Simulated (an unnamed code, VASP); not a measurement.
# HfS2 (1T-HfS2 bilayer, AB) in two plane-wave programs, part 2 of 2

One calculation is typed for both programs; each brings its own data sets. How far apart do they land? Of the first pair: The structure shown is the start of the unnamed-code relaxation below; VASP solves that cell, so the two are compared at the walk's first step.

VASP 6.6.1 and the unnamed code.

So far: The structure; the unnamed code: relaxation, PBE with D3(BJ).

## Step 3: VASP: single point, PBE with D3(BJ), start cell, pair 1

Level of this step: PBE with D3(BJ); plane waves and PAW (S, Hf_pv) (VASP).

The same cell, functional, mesh and smearing now go to VASP, with its own data sets.

Lines of VASP's logs that name or quote its potential files are left out.

Contents of INCAR:

```
SYSTEM = HfS2
PREC = Accurate
ENCUT = 400
EDIFF = 1E-06
NELM = 120
ISMEAR = -1
SIGMA = 0.05
LREAL = .FALSE.
ALGO = Normal
GGA = PE
IVDW = 12
NBANDS = 28
LASPH = .TRUE.
LORBIT = 11
LWAVE = .FALSE.
LCHARG = .FALSE.
ISIF = 2
LDIPOL = .TRUE.
IDIPOL = 3
DIPOL = 0.5 0.5 0.5
LVHAR = .TRUE.
GGA_COMPAT = .FALSE.
EFERMI = MIDGAP
NELMDL = -8
KPAR = 2
```

Contents of POSCAR:

```
HfS2
1.0
    3.6400000000      0.0000000000      0.0000000000
   -1.8200000000      3.1523320000      0.0000000000
    0.0000000000      0.0000000000     49.8243180000
S Hf
4 2
Direct
    0.6666667724      0.3333333862      0.4054245258
    0.3333334391      0.6666667195      0.4698942292
    0.0000001057      0.0000000529      0.5301057910
    0.6666667724      0.3333333862      0.5945754942
    0.0000001057      0.0000000529      0.4376593775
    0.3333334391      0.6666667195      0.5623406426
```

Contents of KPOINTS:

```
Automatic mesh
0
Gamma
12 12 1
0 0 0
```

The projector-augmented-wave data sets are S and Hf_pv (PBE family, release 64).

On the command line:

```
mpirun -np 2 vasp_std
```

Numbers of over 12 decimals in the logs are rounded to 6 here.

Log:

```text
[banner, memory and clock lines left out]
running    2 mpi-ranks, on    1 nodes
 distrk:  each k-point on    1 cores,    2 groups
 distr:  one band on    1 cores,    1 groups

 POSCAR found type information on POSCAR S Hf
 POSCAR found :  2 types and       6 ions
 LDA part: xc-table for (Slater+PW92), standard interpolation
 POSCAR, INCAR and KPOINTS ok, starting setup
 FFT: planning ... GRIDC
 FFT: planning ... GRID_SOFT
 FFT: planning ... GRID
 WAVECAR not read
 entering main loop
       N       E                     dE             d eps       ncg     rms          rms(c)
DAV:   1     0.266811018165E+03    0.26681E+03   -0.16351E+04  1368   0.935E+02
DAV:   2    -0.784225954021E+01   -0.27465E+03   -0.26886E+03  1536   0.203E+02
DAV:   3    -0.481266942031E+02   -0.40284E+02   -0.40107E+02  1244   0.773E+01
DAV:   4    -0.492911769461E+02   -0.11645E+01   -0.11601E+01  1384   0.161E+01
DAV:   5    -0.493220518171E+02   -0.30875E-01   -0.30841E-01  1472   0.254E+00
DAV:   6    -0.493231855712E+02   -0.11338E-02   -0.11335E-02  1416   0.469E-01
DAV:   7    -0.493232457776E+02   -0.60206E-04   -0.60203E-04  1536   0.935E-02
DAV:   8    -0.493232480757E+02   -0.22980E-05   -0.22980E-05  1332   0.168E-02    0.577E+01
DAV:   9    -0.454186278499E+02    0.39046E+01   -0.14484E+01  1148   0.137E+01    0.444E+01
DAV:  10    -0.454498560983E+02   -0.31228E-01   -0.51220E+00  1232   0.114E+01    0.109E+01
DAV:  11    -0.452622985663E+02    0.18756E+00   -0.82966E-01  1168   0.467E+00    0.354E+00
DAV:  12    -0.452359553841E+02    0.26343E-01   -0.18916E-01  1256   0.201E+00    0.111E+00
DAV:  13    -0.452357343872E+02    0.22100E-03   -0.15512E-02  1308   0.641E-01    0.512E-01
DAV:  14    -0.452357604948E+02   -0.26108E-04   -0.19058E-03  1328   0.207E-01    0.541E-01
[...]
DAV:  21    -0.452359549908E+02   -0.47955E-04   -0.18562E-06   972   0.440E-03    0.160E-03
DAV:  22    -0.452359781644E+02   -0.23174E-04   -0.58427E-07   804   0.277E-03    0.303E-03
DAV:  23    -0.452359949454E+02   -0.16781E-04   -0.21329E-07   672   0.158E-03    0.133E-03
DAV:  24    -0.452360067829E+02   -0.11837E-04   -0.36109E-07   756   0.139E-03    0.397E-04
DAV:  25    -0.452360104529E+02   -0.36700E-05   -0.62398E-08   628   0.762E-04    0.408E-04
DAV:  26    -0.452360135931E+02   -0.31403E-05   -0.91967E-08   656   0.654E-04    0.363E-04
DAV:  27    -0.452360149440E+02   -0.13509E-05   -0.33688E-08   608   0.415E-04    0.242E-04
DAV:  28    -0.452360155245E+02   -0.58047E-06   -0.15778E-08   560   0.272E-04
   1 F= -.46801665E+02 E0= -.46801646E+02  d E =-.384215E-04
```

Hardware: 2 MPI ranks of Intel Xeon Platinum 8375C at 2.90GHz (Ice Lake), shared host.

OUTCAR, selected parts (step 3):

```text
ion  position               nearest neighbor table
   1  0.667  0.333  0.405-   5 2.64   5 2.64   5 2.64
   2  0.333  0.667  0.470-   5 2.64   5 2.64   5 2.64
   3  0.000  0.000  0.530-   6 2.64   6 2.64   6 2.64
   4  0.667  0.333  0.595-   6 2.64   6 2.64   6 2.64
   5  0.000  0.000  0.438-   2 2.64   1 2.64   1 2.64   2 2.64   1 2.64   2 2.64
   6  0.333  0.667  0.562-   3 2.64   4 2.64   4 2.64   3 2.64   4 2.64   3 2.64

  LATTYP: Found a hexagonal cell.
 ALAT       =     3.6400000000
 C/A-ratio  =    13.6879994505

 Subroutine GETGRP returns: Found 12 space group operations
 (whereof  6 operations were pure point group operations)

The static configuration has the point symmetry C_3v.
 The point group associated with its full space group is D_3d.

 Found     19 irreducible k-points:

   k-points           NKPTS =     19   k-points in BZ     NKDIM =     19   number of bands    NBANDS=     28

   dimension x,y,z NGX =    24 NGY =   24 NGZ =  336
   dimension x,y,z NGXF=    48 NGYF=   48 NGZF=  672

   ENCUT  =  400.0 eV  29.40 Ry    5.42 a.u.   5.94  5.94 81.25*2*pi/ulx,y,z

   NELECT =      44.0000    total number of electrons

 k-points in reciprocal lattice and weights: Automatic mesh
   0.00000000  0.00000000  0.00000000       0.007
   0.08333333 -0.00000000  0.00000000       0.042
   0.16666667 -0.00000000  0.00000000       0.042
   0.25000000  0.00000000  0.00000000       0.042
   0.33333333  0.00000000  0.00000000       0.042
   0.41666667  0.00000000  0.00000000       0.042
   0.50000000  0.00000000  0.00000000       0.021
   0.08333333  0.08333333  0.00000000       0.042
   0.16666667  0.08333333  0.00000000       0.083
[...]
0.33333333  0.25000000  0.00000000       0.083
   0.33333333  0.33333333  0.00000000       0.014

 dipolmoment           0.000000      0.000000     -0.000000 electrons x Angstroem

 average (electrostatic) potential at core
       1 -94.5005       2 -94.5205       3 -94.5205       4 -94.5005       5 -46.9843
       6 -46.9843

 E-fermi :  -3.6324

 k-point     1 :       0.0000    0.0000    0.0000
  band No.  band energies     occupation
    ...
     18      -4.6795      2.00000
     19      -4.0438      1.99947
     20      -4.0438      1.99947
     21      -3.9689      1.99761
     22      -3.9689      1.99761
     23      -2.0233      0.00000
     24      -2.0233      0.00000
     25      -2.0063      0.00000
     26      -2.0063      0.00000
     27      -1.8615      0.00000
    ...

 k-point     2 :       0.0833   -0.0000    0.0000
  band No.  band energies     occupation
    ...
     18      -4.6647      2.00000
     19      -4.4702      2.00000
     20      -4.4514      2.00000
     21      -4.2194      1.99998
     22      -4.1383      1.99992
     23      -2.0832      0.00000
     24      -2.0378      0.00000
     25      -1.8245      0.00000
     26      -1.7945      0.00000
     27      -1.7036      0.00000
    ...

 k-point     3 :       0.1667   -0.0000    0.0000
  band No.  band energies     occupation
    ...
     18      -5.4713      2.00000
     19      -4.9423      2.00000
     20      -4.5579      2.00000
     21      -4.5514      2.00000
     22      -4.4682      2.00000
     23      -2.3573      0.00000
     24      -2.2589      0.00000
     25      -1.4009      0.00000
     26      -1.3709      0.00000
     27      -1.3580      0.00000
    ...

 Edisp (eV)   -1.56565

  Total      -6.37602    -6.37602   -11.81266     0.00000    -0.00000     0.00000
  in kB     -17.86840   -17.86840   -33.10424     0.00000    -0.00000     0.00000
  external pressure =      -22.95 kB  Pullay stress =        0.00 kB

  energy-cutoff  :      400.00
  volume of cell :      571.71
      direct lattice vectors                 reciprocal lattice vectors
     3.640000000  0.000000000  0.000000000     0.274725275  0.158612735  0.000000000
    -1.820000000  3.152332000  0.000000000     0.000000000  0.317225470  0.000000000
     0.000000000  0.000000000 49.824318000     0.000000000  0.000000000  0.020070521

 POSITION                                       TOTAL-FORCE (eV/Angst)
 -----------------------------------------------------------------------------------
      1.82000      1.05078     20.20000         0.000000      0.000000      1.817447
      0.00000      2.10155     23.41216        -0.000000     -0.000000     -1.829685
      0.00000      0.00000     26.41216         0.000000      0.000000      1.829685
      1.82000      1.05078     29.62432        -0.000000     -0.000000     -1.817447
      0.00000      0.00000     21.80608         0.000000      0.000000      0.021060
      0.00000      2.10155     28.01824         0.000000      0.000000     -0.021060
 -----------------------------------------------------------------------------------
    total drift:                               -0.000769     -0.000444     -0.000135

  FREE ENERGIE OF THE ION-ELECTRON SYSTEM (eV)
  ---------------------------------------------------
  free  energy   TOTEN  =       -46.8016649187 eV

  energy  without entropy=      -46.8016264972  energy(sigma->0) =      -46.80164571

 vacuum level on the upper side and lower side of the slab         2.268         2.268

 total charge
# of ion       s       p       d       tot
------------------------------------------
    1        1.348   2.360   0.000   3.707
    2        1.349   2.359   0.000   3.708
    3        1.349   2.359   0.000   3.708
    4        1.348   2.360   0.000   3.707
    5        0.294   6.439   1.316   8.049
    6        0.294   6.439   1.316   8.049
--------------------------------------------------
tot          5.982  22.314   2.632  30.927

[... 3 further parts left out ...]
```

Harder data sets than Hf_pv exist (the GW ones), and pressures, volumes and forces can shift noticeably with them.

## Step 4: Side by side

Known differences besides the potentials themselves: the unnamed code cuts the interaction across the vacuum, VASP repeats the sheet with a dipole correction (LDIPOL); the data sets hold 76 valence electrons in the unnamed code (on its default PAW (the set named soft_2) files) and 44 in VASP; the cutoff is 420 eV in the unnamed code and 400 eV in VASP. Total energies have different zeros and are not compared.

Forces (eV/Å; atoms numbered as in POSCAR):

```csv
atom,"unnamed code x, y, z","VASP x, y, z"
S1,"0.000, 0.000, 1.755","0.000, 0.000, 1.817"
S2,"0.000, 0.000, -1.767","0.000, 0.000, -1.830"
S3,"0.000, 0.000, 1.767","0.000, 0.000, 1.830"
S4,"0.000, 0.000, -1.755","0.000, 0.000, -1.817"
Hf5,"0.000, 0.000, 0.021","0.000, 0.000, 0.021"
Hf6,"0.000, 0.000, -0.021","0.000, 0.000, -0.021"
```

The forces differ by 29 meV/Å r.m.s., which is 3.4 % of the r.m.s. force of 0.860 eV/Å (both taken over all components). Where the cell holds vacuum, a pressure given here is an average over it and none of the material.

## Step 5: Other set-ups

Further runs change the set-up of one program: the unnamed code's method, potentials or start, or VASP's data sets, cutoff or form of LDA. The table gives that difference for each run.

```csv
run,r.m.s. force difference (meV/Å)
as above,29
VASP with the data sets S and Hf_sv and a cutoff of 520 eV,24
```

## Step 6: unnamed code: relaxation, PBE with D3(BJ)

This run makes the geometry at which the two programs are then compared.

The structure compared here is the end of the unnamed-code relaxation.

This is the run of step 2 again, met here at its other cell.

## Step 7: VASP: single point, PBE with D3(BJ), relaxed cell, pair 2

The same cell, functional, mesh and smearing now go to VASP, with its own data sets.

INCAR is that of step 3.

Contents of POSCAR:

```
HfS2
1.0
    3.6140413186      0.0000000000      0.0000000000
   -1.8070206593      3.1298515922      0.0000000000
    0.0000000000      0.0000000000     49.8243183830
S Hf
4 2
Direct
    0.6666666666      0.3333333333      0.4112240134
    0.3333333333      0.6666666666      0.4696291691
    0.9999999999      1.0000000000      0.5303708309
    0.6666666666      0.3333333333      0.5887759866
    0.9999999999      1.0000000000      0.4404610017
    0.3333333333      0.6666666666      0.5595389983
```

KPOINTS is that of step 3.

On the command line:

```
mpirun -np 2 vasp_std
```

Log:

```text
[... set-up lines as in an earlier step ...]
 entering main loop
       N       E                     dE             d eps       ncg     rms          rms(c)
DAV:   1     0.278297466196E+03    0.27830E+03   -0.16453E+04  1368   0.936E+02
DAV:   2    -0.669934302246E+01   -0.28500E+03   -0.27916E+03  1536   0.206E+02
DAV:   3    -0.482098023102E+02   -0.41510E+02   -0.41277E+02  1252   0.785E+01
DAV:   4    -0.493960988455E+02   -0.11863E+01   -0.11809E+01  1372   0.161E+01
[...]
DAV:  26    -0.457889236145E+02   -0.15108E-05   -0.37641E-08   580   0.642E-04    0.193E-03
DAV:  27    -0.457889259773E+02   -0.23628E-05   -0.67281E-08   608   0.646E-04    0.217E-04
DAV:  28    -0.457889265316E+02   -0.55430E-06   -0.19609E-08   532   0.361E-04
   1 F= -.47446486E+02 E0= -.47446485E+02  d E =-.159452E-05
```

Hardware: 2 MPI ranks of Intel Xeon Platinum 8375C at 2.90GHz (Ice Lake), shared host.

Parts of OUTCAR (step 7):

```text
 Edisp (eV)   -1.65756

  Total      -0.49045    -0.49045    -0.42632     0.00000     0.00000    -0.00000
  in kB      -1.39426    -1.39426    -1.21195     0.00000     0.00000    -0.00000
  external pressure =       -1.33 kB  Pullay stress =        0.00 kB

 POSITION                                       TOTAL-FORCE (eV/Angst)
 -----------------------------------------------------------------------------------
      1.80702      1.04328     20.48896        -0.000000      0.000000      0.063359
     -0.00000      2.08657     23.39895        -0.000000     -0.000000     -0.062149
      3.61404      0.00000     26.42537         0.000000      0.000000      0.062149
      1.80702      1.04328     29.33536         0.000000     -0.000000     -0.063359
      3.61404      0.00000     21.94567        -0.000000      0.000000      0.000267
     -0.00000      2.08657     27.87865         0.000000     -0.000000     -0.000267
 -----------------------------------------------------------------------------------
    total drift:                                0.000000      0.000000      0.000000

  FREE ENERGIE OF THE ION-ELECTRON SYSTEM (eV)
  ---------------------------------------------------
  free  energy   TOTEN  =       -47.4464861205 eV

  energy  without entropy=      -47.4464845260  energy(sigma->0) =      -47.44648532

[... 1 part as in an earlier step ...]

[... 2 further parts left out ...]
[key lines of the parts left out:]
E-fermi :  -3.5432
```

## Step 8: Comparison

What differs besides the data sets and the points named for the pairs above, as far as they apply: the data sets hold 76 valence electrons in the unnamed code (on its default PAW (the set named soft_2) files) and 44 in VASP. Total energies have different zeros and are not compared.

Both answers:

```csv
quantity,unnamed code,VASP,difference
gap on the k mesh (eV),1.044,1.061,-0.016
```

Forces (eV/Å; atoms numbered as in POSCAR):

```csv
atom,"unnamed code x, y, z","VASP x, y, z"
S1,"0.000, 0.000, 0.000","0.000, 0.000, 0.063"
S2,"0.000, 0.000, 0.001","0.000, 0.000, -0.062"
S3,"0.000, 0.000, -0.001","0.000, 0.000, 0.062"
S4,"0.000, 0.000, 0.000","0.000, 0.000, -0.063"
Hf5,"0.000, 0.000, 0.001","0.000, 0.000, 0.000"
Hf6,"0.000, 0.000, -0.001","0.000, 0.000, 0.000"
```

The forces differ by 30 meV/Å r.m.s., where the r.m.s. force is 0.000 eV/Å in the unnamed code and 0.030 eV/Å in VASP: the atoms lie near their places of rest in the unnamed code, so a percentage would say little (all taken over all components). A gap on the mesh is an upper bound, since the band edges may lie between its points; neither run holds spin-orbit coupling, which can move the band edges of a compound of Hf. Where the cell holds vacuum, a pressure given here is an average over it and none of the material.

## Step 9: Results

* r.m.s. force difference (single point, PBE with D3(BJ), start cell, pair 1): 3.4 % of the r.m.s. force
* r.m.s. force difference (single point, PBE with D3(BJ), relaxed cell, pair 2): 30 meV/Å

The r.m.s. force difference is 30 meV/Å (single point, PBE with D3(BJ), relaxed cell, pair 2), beyond the 12 meV/Å picked in this series as the mark of a large difference. The data sets hold unlike numbers of valence electrons (76 in the unnamed code and 44 in VASP), so part of the differences may come from the potentials. For single point, PBE with D3(BJ), start cell, pair 1, no further run moves any of the tabulated differences by more than a quarter of its size. What causes the difference of the single point, PBE with D3(BJ), relaxed cell, pair 2 pair stays open here. How closely two codes agree says nothing of how well the functional describes the real material.

[Lines on the potential files, build, host, timing and source positions are cut from VASP's logs without a mark.]

[Logs are printed without paths, hosts, clocks, repeated set-up lines and the standing remarks that a program may print on its own settings, such as how far it seeks lower states.]

[Hosts, paths, dates, database ids (printed as entryN), source tags and the programs' standing remarks are cut or masked in the printed files.]

[VASP runs that did not converge can be left out without a line of their own.]
